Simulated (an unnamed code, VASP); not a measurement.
## AsP: VASP beside the unnamed code

Wanted: the spread between two codes on one cell, functional and k mesh. The cell is taken from a series of runs on this material, whose earlier steps may have relaxed, scaled, displaced or heated it; both programs get it as it stands.

Program: the unnamed code. Level of theory: plane waves, with VASP 6.6.1 beside it; PBE. Results are calculated unless marked as measured.

## Step 1: Set-up

The cell holds 4 atoms: 2 P and 2 As. Cell: a = 3.429 Å, b = 3.429 Å, c = 34.600 Å, α = 90.0°, β = 90.0°, γ = 120.0°. Vacuum lies along c.

As a file:

```xyz
4
Lattice="3.4292 0.0000 0.0000 -1.7146 2.9698 0.0000 0.0000 0.0000 34.6000" Properties=species:S:1:pos:R:3
P     0.0000    1.9798   15.7774
P     0.0000    1.9798   20.1452
As    1.7146    0.9899   14.4548
As    1.7146    0.9899   18.8229
```

## Step 2: VASP: G0W0 gap, PBE

Quasiparticle shifts depend on high empty states and on the cores, so they are the hardest test of two PAW sets.

Lines of VASP's logs that name or quote its potential files are left out.

The run reads the wave functions of an earlier VASP run, which isn't shown here.

Contents of INCAR:

```
SYSTEM = AsP
PREC = Accurate
ENCUT = 300
ISMEAR = 0
SIGMA = 0.01
LREAL = .FALSE.
GGA = PE
NBANDS = 224
ALGO = EVGW0
NELMGW = 1
ENCUTGW = 41
NOMEGA = 64
PRECFOCK = Fast
NBANDSGW = 24
LWAVE = .FALSE.
LCHARG = .FALSE.
```

Contents of POSCAR:

```
AsP
1.0
    3.4291732804      0.0000000000      0.0000000000
   -1.7145866402      2.9697511748      0.0000000000
    0.0000000000      0.0000000000     34.6000000000
P As
2 2
Direct
    0.3333333333      0.6666666667      0.4559943005
    0.3333333333      0.6666666667      0.5822301036
    0.6666666667      0.3333333333      0.4177698964
    0.6666666667      0.3333333333      0.5440144437
```

Contents of KPOINTS:

```
Automatic mesh
0
Gamma
6 6 1
0 0 0
```

The projector-augmented-wave data sets are P_GW and As_GW (PBE family, release 64).

The run is started by

```console
$ mpirun -np 8 vasp_std
```

Numbers of over 12 decimals in the logs are rounded to 6 here.

The log of the run:

```text
[banner, memory and clock lines left out]
running    8 mpi-ranks, on    1 nodes
 distrk:  each k-point on    8 cores,    1 groups
 distr:  one band on    1 cores,    8 groups

 POSCAR found type information on POSCAR P As
 POSCAR found :  2 types and       4 ions
|                                                                             |
|           W    W    AA    RRRRR   N    N  II  N    N   GGGG   !!!           |
|           W    W   A  A   R    R  NN   N  II  NN   N  G    G  !!!           |
|           W    W  A    A  R    R  N N  N  II  N N  N  G       !!!           |
|           W WW W  AAAAAA  RRRRR   N  N N  II  N  N N  G  GGG   !            |
|           WW  WW  A    A  R   R   N   NN  II  N   NN  G    G                |
|           W    W  A    A  R    R  N    N  II  N    N   GGGG   !!!           |
|                                                                             |
|     For optimal performance we recommend to set                             |
|       NCORE = 2 up to number-of-cores-per-socket                            |
|     NCORE specifies how many cores store one orbital (NPAR=cpu/NCORE).      |
|     This setting can greatly improve the performance of VASP for DFT.       |
|     The default, NCORE=1 might be grossly inefficient on modern             |
|     multi-core architectures or massively parallel machines. Do your        |
|     Unfortunately you need to use the default for GW and RPA                |
|     calculations (for HF NCORE is supported but not extensively tested      |
|     yet).                                                                   |
|                                                                             |

|                                                                             |
|           W    W    AA    RRRRR   N    N  II  N    N   GGGG   !!!           |
|           W    W   A  A   R    R  NN   N  II  NN   N  G    G  !!!           |
|           W    W  A    A  R    R  N N  N  II  N N  N  G       !!!           |
|           W WW W  AAAAAA  RRRRR   N  N N  II  N  N N  G  GGG   !            |
|           WW  WW  A    A  R   R   N   NN  II  N   NN  G    G                |
|           W    W  A    A  R    R  N    N  II  N    N   GGGG   !!!           |
|                                                                             |
|     The default for ENCUTGWSOFT is different in this version of VASP.       |
|     please manually set ENCUTGWSOFT =41 in the INCAR file.                  |
|                                                                             |

 LDA part: xc-table for (Slater+PW92), standard interpolation
 found WAVECAR, reading the header
 POSCAR, INCAR and KPOINTS ok, starting setup
 FFT: planning ... GRIDC
 FFT: planning ... GRID_SOFT
 FFT: planning ... GRID
 reading WAVECAR
 the WAVECAR file was read successfully
 initial charge from wavefunction

 The Fermi energy was updated, please check that it is located mid-gap
 values below the HOMO (VB) or above the LUMO (CB) will cause erroneous energies
 E-fermi :  -2.3490

 calculate exact exchange contribution
 the WAVEDER file was read successfully
energies w=
    0.000    0.000    0.346    0.000    0.691    0.000    1.035    0.000
    1.376    0.000    1.715    0.000    2.050    0.000    2.381    0.000
    2.709    0.000    3.032    0.000    3.350    0.000    3.664    0.000
    3.974    0.000    4.279    0.000    4.581    0.000    4.880    0.000
    5.175    0.000    5.467    0.000    5.757    0.000    6.046    0.000
    6.333    0.000    6.620    0.000    6.907    0.000    7.195    0.000
    7.484    0.000    7.775    0.000    8.069    0.000    8.367    0.000
    8.669    0.000    8.978    0.000    9.293    0.000    9.615    0.000
    9.947    0.000   10.289    0.000   10.643    0.000   11.010    0.000
   11.393    0.000   11.794    0.000   12.215    0.000   12.659    0.000
   13.129    0.000   13.630    0.000   14.164    0.000   14.738    0.000
   15.358    0.000   16.031    0.000   16.767    0.000   17.574    0.000
   18.468    0.000   19.465    0.000   20.584    0.000   21.853    0.000
   23.306    0.000   24.986    0.000   26.956    0.000   29.296    0.000
   32.124    0.000   35.609    0.000   40.010    0.000   45.738    0.000
   53.491    0.000   64.555    0.000   81.597    0.000  111.181    0.000
 responsefunction array rank=     224
 LDA part: xc-table for (Slater+PW92), standard interpolation

 allocating   8 responsefunctions rank=   224
 shmem allocating  64 responsefunctions rank=   224
 response function shared by NCSHMEM nodes    1
 Doing            8  frequencies on each core in blocks of           64
NQ=   1    0.0000    0.0000    0.0000,
|.........|.........|.........|.........|.........|.........|.........|.........
 performed        229000 updates of chi_q(r,r)
 total number of BLAS operations         72.66 Gflops
NQ=   2    0.1667    0.0000    0.0000,
|.........|.........|.........|.........|.........|.........|.........|.........
 performed        673000 updates of chi_q(r,r)
 total number of BLAS operations        210.63 Gflops
NQ=   3    0.3333   -0.0000    0.0000,
|.........|.........|.........|.........|.........|.........|.........|.........
 performed       1117000 updates of chi_q(r,r)
 total number of BLAS operations        378.03 Gflops
NQ=   4    0.5000    0.0000    0.0000,
|.........|.........|.........|.........|.........|.........|.........|.........
 performed       1464000 updates of chi_q(r,r)
 total number of BLAS operations        515.09 Gflops
NQ=   5    0.1667    0.1667    0.0000,
|.........|.........|.........|.........|.........|.........|.........|.........
 performed       1940000 updates of chi_q(r,r)
 total number of BLAS operations        676.90 Gflops
NQ=   6    0.3333    0.1667    0.0000,
|.........|.........|.........|.........|.........|.........|.........|.........
 performed       2481000 updates of chi_q(r,r)
 total number of BLAS operations        869.64 Gflops
NQ=   7    0.3333    0.3333    0.0000,
|.........|.........|.........|.........|.........|.........|.........|.........
 performed       2764000 updates of chi_q(r,r)
 total number of BLAS operations        975.31 Gflops
 resolving degeneracies of screened two electron integrals

 calculate QP shifts <psi_nk| G(iteration)W_0 |psi_nk>: iteration 1
 entering main loop
```

Parts of OUTCAR (step 2):

```text
ion  position               nearest neighbor table
   1  0.333  0.667  0.456-   3 2.38   3 2.38   3 2.38
   2  0.333  0.667  0.582-   4 2.38   4 2.38   4 2.38
   3  0.667  0.333  0.418-   1 2.38   1 2.38   1 2.38
   4  0.667  0.333  0.544-   2 2.38   2 2.38   2 2.38

  LATTYP: Found a hexagonal cell.
 ALAT       =     3.4291732804
 C/A-ratio  =    10.0898954852

 Subroutine GETGRP returns: Found  6 space group operations
 (whereof  6 operations were pure point group operations)

The static configuration has the point symmetry C_3v.

 Found      7 irreducible k-points:

   k-points           NKPTS =      7   k-points in BZ     NKDIM =     36   number of bands    NBANDS=    224

   dimension x,y,z NGX =    20 NGY =   20 NGZ =  196
   dimension x,y,z NGXF=    40 NGYF=   40 NGZF=  392

   ENCUT  =  300.0 eV  22.05 Ry    4.70 a.u.   4.84  4.84 48.86*2*pi/ulx,y,z

   NELECT =      20.0000    total number of electrons

  energy-cutoff  :      300.00
  volume of cell :      352.36
      direct lattice vectors                 reciprocal lattice vectors
     3.429173280  0.000000000  0.000000000     0.291615476  0.168364274  0.000000000
    -1.714586640  2.969751175  0.000000000     0.000000000  0.336728548  0.000000000
     0.000000000  0.000000000 34.600000000     0.000000000  0.000000000  0.028901734

 k-points in reciprocal lattice and weights: Automatic mesh
   0.00000000  0.00000000  0.00000000       0.028
   0.16666667  0.00000000  0.00000000       0.167
   0.33333333 -0.00000000  0.00000000       0.167
   0.50000000  0.00000000  0.00000000       0.083
   0.16666667  0.16666667  0.00000000       0.167
   0.33333333  0.16666667  0.00000000       0.333
   0.33333333  0.33333333  0.00000000       0.056

 E-fermi :  -2.3490

 QP shifts <psi_nk| G(iteration)W_0 |psi_nk>: iteration 1
 for sc-GW calculations column KS-energies equals QP-energies in previous step
 and V_xc(KS)=  KS-energies - (<T + V_ion + V_H > + <T+V_H+V_ion>^1  + <V_x>^1)
 k-point   1 :       0.0000    0.0000    0.0000
  band No.  KS-energies  QP-energies   sigma(KS)   V_xc(KS)     V^pw_x(r,r')   Z            occupation Imag(sigma)
    ...
      7      -3.5635      -3.5995     -12.3226     -12.2762     -13.7481       0.7770       2.0000       0.0286
      8      -3.1909      -3.2221     -12.3258     -12.2858     -13.7515       0.7777       2.0000       0.0284
      9      -3.1909      -3.2221     -12.3258     -12.2858     -13.7515       0.7777       2.0000       0.0284
     10      -2.8119      -3.0657     -10.7846     -10.4528     -12.0296       0.7650       2.0000       0.0305
     11      -0.7067       0.3125      -9.9208     -11.2331      -6.6997       0.7767       0.0000      -0.0497
     12      -0.1148       0.9196     -10.1617     -11.5024      -6.8322       0.7716       0.0000      -0.0528
     13       0.2130       1.1934     -10.0698     -11.3854      -6.6704       0.7452       0.0000      -0.0719
     14       0.2130       1.1934     -10.0698     -11.3854      -6.6704       0.7452       0.0000      -0.0719
    ...

 k-point   2 :       0.1667    0.0000    0.0000
  band No.  KS-energies  QP-energies   sigma(KS)   V_xc(KS)     V^pw_x(r,r')   Z            occupation Imag(sigma)
    ...
      7      -4.3091      -4.6956     -10.6913     -10.1711     -12.5551       0.7429       2.0000       0.0654
      8      -4.2952      -4.3904     -12.1586     -12.0347     -13.7688       0.7681       2.0000       0.0361
      9      -3.9196      -4.0094     -12.1674     -12.0503     -13.7732       0.7677       2.0000       0.0361
     10      -2.7566      -2.9577     -11.2217     -10.9590     -12.5452       0.7658       2.0000       0.0302
     11      -0.9487      -0.0910      -9.6490     -10.7678      -6.5863       0.7666       0.0000      -0.0502
     12      -0.4693       0.3850      -9.6354     -10.7537      -6.4845       0.7640       0.0000      -0.0535
     13       0.9370       1.9365     -10.1849     -11.5461      -6.5637       0.7343       0.0000      -0.0932
     14       1.2565       2.0972      -8.8432      -9.9430      -5.3902       0.7644       0.0000      -0.0867
    ...

 k-point   3 :       0.3333   -0.0000    0.0000
  band No.  KS-energies  QP-energies   sigma(KS)   V_xc(KS)     V^pw_x(r,r')   Z            occupation Imag(sigma)
    ...
      7      -5.2441      -5.4073     -12.0690     -11.8535     -14.0439       0.7573       2.0000       0.0507
      8      -4.8662      -5.0238     -12.0807     -11.8727     -14.0460       0.7581       2.0000       0.0507
      9      -4.1602      -4.4011     -11.3449     -11.0236     -13.0712       0.7497       2.0000       0.0468
     10      -3.7911      -4.0256     -11.2861     -10.9746     -12.9287       0.7528       2.0000       0.0452
     11      -1.9413      -1.2668      -9.1642     -10.0322      -6.3538       0.7771       0.0000      -0.0408
     12      -1.0494      -0.3160      -9.4197     -10.3716      -6.4050       0.7704       0.0000      -0.0488
     13       0.3719       1.0411      -8.8108      -9.6876      -5.3221       0.7632       0.0000      -0.0696
     14       1.2262       1.9033      -8.7566      -9.6478      -5.1060       0.7597       0.0000      -0.0881
    ...

 k-point   4 :       0.5000    0.0000    0.0000
  band No.  KS-energies  QP-energies   sigma(KS)   V_xc(KS)     V^pw_x(r,r')   Z            occupation Imag(sigma)
    ...
      7      -5.6042      -5.7881     -12.0488     -11.8040     -14.1700       0.7515       2.0000       0.0574
      8      -5.3235      -5.6564     -10.9336     -10.4818     -12.9469       0.7370       2.0000       0.0779
      9      -5.2258      -5.4041     -12.0611     -11.8241     -14.1704       0.7524       2.0000       0.0570
     10      -4.5216      -4.7939     -11.2906     -10.9233     -13.2018       0.7413       2.0000       0.0589
     11      -1.6102      -0.9194      -9.3017     -10.1932      -6.2730       0.7748       0.0000      -0.0452
     12      -1.2679      -0.5624      -9.2587     -10.1683      -6.1895       0.7755       0.0000      -0.0461
     13      -0.3647       0.2749      -8.8605      -9.6959      -5.6666       0.7657       0.0000      -0.0565
     14       0.7576       1.4695      -9.1288     -10.0735      -5.7932       0.7535       0.0000      -0.0840
    ...

[... 3 further parts left out ...]
```

(Part 1 of 2 ends here.)

[Lines on the potential files, build, host, timing and source positions are cut from VASP's logs without a mark.]

[Logs are printed without paths, hosts, clocks, repeated set-up lines and the standing remarks that a program may print on its own settings, such as how far it seeks lower states.]

[Hosts, paths, dates, database ids (printed as entryN), source tags and the programs' standing remarks are cut or masked in the printed files.]

[VASP runs that did not converge can be left out without a line of their own.]
